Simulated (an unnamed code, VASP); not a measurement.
## Mo (111) in two plane-wave programs

Aim: how closely do two programs agree when they are given the same cell, functional and k mesh? Of the first pair: The structure shown is the start of the unnamed-code relaxation below; VASP solves that cell, so the two are compared at the walk's first step.

Program: the unnamed code. Level of theory: plane waves, with VASP 6.6.1 beside it; r2SCAN. Results are calculated unless marked as measured.

**1. The starting structure**

The cell holds 10 atoms: 10 Mo. Its edges and angles: a = 4.455 Å, b = 4.455 Å, c = 25.184 Å, α = 90.0°, β = 90.0°, γ = 120.0°. Vacuum lies along c.

**2. The unnamed code: relaxation, r2SCAN**

The unnamed code runs on its default PAW (the set named soft_2) files.

The two programs are compared at the cell with which this relaxation starts, whose forces are those of its first step.

input.yaml

```yaml
crystal:
  lattice:
    - [4.45477272, 0.0, 0.0]
    - [-2.22738636, 3.85794634, 0.0]
    - [0.0, 0.0, 25.1839400658]
  atoms:
    - { symbol: Mo, position: [0.0, 0.0, 0.3375166863] }
    - { symbol: Mo, position: [0.66666667, 0.33333333, 0.3736240894] }
    - { symbol: Mo, position: [0.33333333, 0.66666667, 0.4097314924] }
    - { symbol: Mo, position: [0.0, 0.0, 0.4458388954] }
    - { symbol: Mo, position: [0.66666667, 0.33333333, 0.4819462985] }
    - { symbol: Mo, position: [0.33333333, 0.66666667, 0.5180537015] }
    - { symbol: Mo, position: [0.0, 0.0, 0.5541611046] }
    - { symbol: Mo, position: [0.66666667, 0.33333333, 0.5902685076] }
    - { symbol: Mo, position: [0.33333333, 0.66666667, 0.6263759106] }
    - { symbol: Mo, position: [0.0, 0.0, 0.6624833137] }
kpoints:
  mp_grid: { grid: [7, 7, 1] }
hamiltonian:
  xc: r2scan
scf:
  occupations: { method: fermi_dirac, width: 0.1 }
  convergence: { dr2_threshold: 1.0e-08 }
efield:
  axis: 3
  dipole_correction: true
  ramp_position: 0.97
  ramp_width: 0.06
relax:
  f_tol: 0.015
  max_steps: 90
  constraints: [{ sites: [0, 1, 2] }]
output:
  write_potential: true
  write_density: true
  volumetric_format: npy
```

Started as:

```
> dft run input.yaml --threads 4 --pin off --max-ram 6144MiB --backend cpu --events-out ev --progress --plain --runs-dir out
```

Numbers of over 12 decimals in the logs are rounded to 6 here.

Log:

```text
Engine: dft, x86_64-unknown-linux-gnu
Pseudopotentials: kind: paw
Pseudopotential: Mo, paw, valence charge 14, recommended cutoff 500 eV (meta_gga), Mo.paw
Functional definition: r2SCAN
  parameter k0 = 0.174
  parameter k1 = 0.065
  parameter a1 = 4.9479
  exchange = r2scan_x(k0 = k0, k1 = k1, a1 = a1)
  correlation = r2scan_c
Crystal: 10 atoms, lattice volume = 432.818 Å³
Basis set: ecut = 500 eV, 10981 PW (Γ), exchange–correlation on 144×144×768 points (64 copies of the dense FFT grid, shifted against one another)
Bands: 84, of which v1, the nominal top of the filled ones, is band 70 counted from 1 (69 counted from 0)
Symmetry: 6 space group operations
k-points: 8 of 49 (time reversal used)
Non-local potential: Mo, projectors of the file, l = 0: 3, l = 1: 2, l = 2: 2, l = 3: 1
PAW form: soft (Blöchl's): semilocal exchange-correlation on the pseudo side does not see the compensation charge
PAW frozen core: Mo, regenerated for the run's functional (the file was generated under x = pbe(κ = 0.804, μ = 0.219515), c = pbe(β = 0.066725))
PAW one-centre angular grid: Mo, 590 points (default); XC on 160 Gauss nodes
Initial density: superposition of atomic densities (neutral atoms: chi_scale 0, normalization atom), corrected by the library's trained network
Initial wavefunctions: pseudopotential atomic-orbital guess
Functional: x = r2scan, c = r2scan; τ floored in thin density (d = 2e-4 eV/Å³)
SCF iter   1: F=—  HF=-49668.278225 eV  |F-HF|=—  |Δ(HF+E_count)|=         —  Δρ=8.16e-3  dr2=8.81e-1  dr2_τ=2.05e-1  ethr=1.77e-3  p=0.000 e·Å  D=2.44e-13 V/Å  ΔV_dip=-0.00 eV  dr2_dipole=1.64e-7  V_vac-E_F(+/−)=3.65/3.65 eV  ⟨swp⟩=9.5  Hψ=3313  notcnv=0
efield: sawtooth ramp at fractional position 0.9700 (set: `efield.ramp_position`, or a place that a band, a saddle search or an elastic batch's reference lends), width 0.0600; the density the first Hamiltonian is built on has a dipole p = 0.000 e·Å; the dipole correction subtracts the counter field D = 2.44e-13 V/Å, which shifts the + side's vacuum level by -0.00 eV against the − side's; the planar-averaged density in the ramp window peaks in size at 4.7e-6 e/Å³
preconditioner: auto → LDOS  [metal: Δε(μ)=0.042 eV  Ē_g=3.881 eV  σ=0.100 eV  W_gap=0.10  n_scr=96 (ndim 8)  ℏωp=13.8 eV  f_vac=0.552  D(μ)=10.00/eV (n_scr^D=70)  β→1.0]
SCF iter   2: F=—  HF=-49668.304607 eV  |F-HF|=—  |Δ(HF+E_count)|=   2.64e-2  Δρ=5.06e-3  dr2=2.10e-1  dr2_τ=4.04e-2  ethr=6.29e-4  p=-0.000 e·Å  D=-1.51e-5 V/Å  ΔV_dip=0.00 eV  dr2_dipole=1.68e-8  V_vac-E_F(+/−)=3.66/3.66 eV  ⟨swp⟩=2.5  Hψ=1080  notcnv=0
SCF iter   3: F=—  HF=-49668.291564 eV  |F-HF|=—  |Δ(HF+E_count)|=   1.30e-2  Δρ=2.16e-3  dr2=6.53e-2  dr2_τ=7.41e-3  ethr=1.50e-4  p=-0.000 e·Å  D=-8.27e-6 V/Å  ΔV_dip=0.00 eV  dr2_dipole=1.88e-8  V_vac-E_F(+/−)=3.69/3.69 eV  ⟨swp⟩=2.0  Hψ=1006  notcnv=0
SCF iter   4: F=—  HF=-49668.288665 eV  |F-HF|=—  |Δ(HF+E_count)|=   2.90e-3  Δρ=5.07e-4  dr2=4.29e-3  dr2_τ=2.56e-4  ethr=4.67e-5  p=-0.000 e·Å  D=-5.75e-6 V/Å  ΔV_dip=0.00 eV  dr2_dipole=2.78e-9  V_vac-E_F(+/−)=3.72/3.72 eV  ⟨swp⟩=2.0  Hψ=841  notcnv=0
SCF iter   5: F=—  HF=-49668.288583 eV  |F-HF|=—  |Δ(HF+E_count)|=   8.24e-5  Δρ=1.41e-4  dr2=5.32e-4  dr2_τ=1.13e-5  ethr=3.06e-6  p=-0.000 e·Å  D=-3.47e-6 V/Å  ΔV_dip=0.00 eV  dr2_dipole=7.30e-11  V_vac-E_F(+/−)=3.74/3.74 eV  ⟨swp⟩=2.0  Hψ=892  notcnv=0
SCF iter   6: F=—  HF=-49668.288602 eV  |F-HF|=—  |Δ(HF+E_count)|=   1.92e-5  Δρ=5.22e-5  dr2=3.05e-5  dr2_τ=2.73e-6  ethr=3.80e-7  p=-0.000 e·Å  D=-1.77e-6 V/Å  ΔV_dip=0.00 eV  dr2_dipole=5.11e-11  V_vac-E_F(+/−)=3.76/3.76 eV  ⟨swp⟩=2.0  Hψ=910  notcnv=0
SCF iter   7: F=—  HF=-49668.288622 eV  |F-HF|=—  |Δ(HF+E_count)|=   1.96e-5  Δρ=1.99e-5  dr2=7.39e-6  dr2_τ=2.37e-7  ethr=2.18e-8  p=-0.000 e·Å  D=-8.18e-7 V/Å  ΔV_dip=0.00 eV  dr2_dipole=6.27e-12  V_vac-E_F(+/−)=3.77/3.77 eV  ⟨swp⟩=3.5  Hψ=1355  notcnv=0
SCF iter   8: F=—  HF=-49668.288691 eV  |F-HF|=—  |Δ(HF+E_count)|=   6.94e-5  Δρ=1.15e-5  dr2=1.08e-6  dr2_τ=1.31e-7  ethr=5.28e-9  p=-0.000 e·Å  D=-1.85e-7 V/Å  ΔV_dip=0.00 eV  dr2_dipole=2.18e-13  V_vac-E_F(+/−)=3.77/3.77 eV  ⟨swp⟩=2.6  Hψ=951  notcnv=0
SCF iter   9: F=—  HF=-49668.288691 eV  |F-HF|=—  |Δ(HF+E_count)|=   2.16e-7  Δρ=4.26e-6  dr2=1.52e-7  dr2_τ=1.28e-8  ethr=7.73e-10  p=-0.000 e·Å  D=-4.57e-8 V/Å  ΔV_dip=0.00 eV  dr2_dipole=3.45e-13  V_vac-E_F(+/−)=3.78/3.78 eV  ⟨swp⟩=3.1  Hψ=1370  notcnv=0
SCF iter  10: F=—  HF=-49668.288691 eV  |F-HF|=—  |Δ(HF+E_count)|=   6.77e-8  Δρ=1.63e-6  dr2=2.55e-8  dr2_τ=4.08e-9  ethr=1.08e-10  p=-0.000 e·Å  D=-1.02e-8 V/Å  ΔV_dip=0.00 eV  dr2_dipole=9.54e-14  V_vac-E_F(+/−)=3.78/3.78 eV  ⟨swp⟩=2.9  Hψ=1208  notcnv=0
[...]
SCF 8 converged in 2 iterations: F = -49668.761529 eV  dr2 = 1.29e-9
NSCF: frozen V_eff on 8 k-points
the band table was solved once a step of the walk had ended and its energy, with any forces and stress, was formed, with the checks that follow a solve (2966 applications of the Hamiltonian). They found nothing against the state; the energy, forces and stress were not computed again (output.eigenvalues in the input reference)
WARN: The output density's exchange-correlation potential varies sharply where the density is thin. Do not read a vacuum level from v_tot or v_xc, or from such a field of the output density. On a cell that repeats whose density bears no net charge and no dipole along the vacuum's axis use v_es (v_loc + v_h of the components); under efield.dipole_correction with no amplitude use v_es + v_field, which holds any externa [...]
SCF converged after 2 iterations
Free energy (F): -49668.761529 eV
Harris-Foulkes:  -49668.761529 eV  (|F-HF|=8.59e-10)
Internal energy: -49668.474640 eV  (E = F + TS)
E sigma→0 (E₀):  -49668.618085 eV
Entropy (-TS):   -0.286889 eV (-28.689 meV/atom)
Fermi energy:    5.167632 eV
Dipole field:    D = -0.013499 V/Å  (p = -0.032287 e·Å, saw-weighted, corrected)
Work function:   Φ+ = 4.0428 eV   Φ− = 3.7028 eV
Levels:          The Fermi level and band energies are counted from a zero that moves with the ramp; work functions are not
--- Per-component energies (eV) ---
  E_band       = -2873.164667
  E_kinetic    = 4392.141363
  E_local      = -188294.441969  (includes V_loc(G=0)·N_el)
  E_nonlocal   = 1432.120476
  E_hartree    = 91713.282481
  E_xc         = -1776.230577
  E_vxc        = -2551.006138  (∫ρ·V_xc dr)
  E_paw        = -32174.414745  (= ΣΔE_a)
  E_vpaw       = -1448.582232  (= ΣTr[D̂ρ^β])
  E_aug_tail   = 0.000034  (compensation charges beyond the density's cutoff)
  E_vtau       = 170.173026  (kinetic-family band-sum trace: ∫τ·v_τ [+ j·A + Jᵃ·Aᵃ] dr)
  E_efield     = 0.000218  (sawtooth field / dipole correction)
  E_vefield    = -0.137906  (∫n·V_field dr)
  E_ewald      = 75041.280115
  E_core_change = -2.212037  (= ΣΔE_core)
  E_smearing   = -0.286889  (= −TS)
  E_closure    = -0.000000  (closes the sum)
  Σ components = -49668.761529   (vs F -49668.761529, Δ=0.00e0)
--- Forces (eV/Å), atoms counted from 1 ---
  atom   1  Mo     0.00000000     0.00000000     2.04680268
  atom   2  Mo    -0.00000000     0.00000000    -0.50606554
  atom   3  Mo    -0.00000000    -0.00000000    -1.54109845
  atom   4  Mo     0.00000000    -0.00000000     0.00429907
  atom   5  Mo    -0.00000000     0.00000000    -0.00318969
  atom   6  Mo    -0.00000000     0.00000000     0.00334181
  atom   7  Mo     0.00000000    -0.00000000    -0.00363630
  atom   8  Mo    -0.00000000     0.00000000     0.00079227
  atom   9  Mo    -0.00000000     0.00000000     0.00179521
  atom  10  Mo     0.00000000    -0.00000000    -0.00304066
  max |Σ_I F_I| component: 3.99e-7 eV/Å
--- Band table (eV; the first three rows and the last of 8) ---
  k-point 0: bands = [... 66 lower, 3.8014, 3.9082, 3.9082, 4.5423, 5.3291, 6.0871, 6.5083, 6.5083, ... 10 higher]
  k-point 1: bands = [... 66 lower, 4.1092, 4.1136, 4.3958, 4.6885, 5.3415, 6.1200, 6.1550, 6.3412, ... 10 higher]
  k-point 2: bands = [... 66 lower, 4.5882, 4.6163, 4.8901, 5.1233, 5.3496, 5.4775, 5.8404, 6.0402, ... 10 higher]
  k-point 7: bands = [... 66 lower, 4.3634, 4.5309, 4.7894, 4.9332, 5.0538, 5.4711, 5.5714, 5.9266, ... 10 higher]
--- Relaxed structure (7 steps of the walk, 7 accepted, 0 SCFs on fresh bases) ---
  F+E_penalty+E_count = -49668.76152922 eV   max|allowed force component| = 4.294e-3 eV/Å
  atoms:
    - { symbol: Mo, position: [0.0, 0.0, 0.337517] }
    - { symbol: Mo, position: [0.666667, 0.333333, 0.373624] }
    - { symbol: Mo, position: [0.333333, 0.666667, 0.409731] }
    - { symbol: Mo, position: [-3.4303475048133165e-18, 0, 0.440373] }
    - { symbol: Mo, position: [0.666667, 0.333333, 0.478204] }
    - { symbol: Mo, position: [0.333333, 0.666667, 0.517180] }
    - { symbol: Mo, position: [-1.5231918538931005e-18, 0, 0.551734] }
    - { symbol: Mo, position: [0.666667, 0.333333, 0.592359] }
    - { symbol: Mo, position: [0.333333, 0.666667, 0.620993] }
    - { symbol: Mo, position: [-8.326589292583756e-18, 0, 0.649217] }
```

Elapsed: 90 s, on 4 threads of Intel Xeon Platinum 8488C (Sapphire Rapids), shared host; peak memory 2 GiB.

(Continued in part 2 of 2.)

[Lines on the potential files, build, host, timing and source positions are cut from VASP's logs without a mark.]

[Logs are printed without paths, hosts, clocks, repeated set-up lines and the standing remarks that a program may print on its own settings, such as how far it seeks lower states.]

[Hosts, paths, dates, database ids (printed as entryN), source tags and the programs' standing remarks are cut or masked in the printed files.]

[VASP runs that did not converge can be left out without a line of their own.]
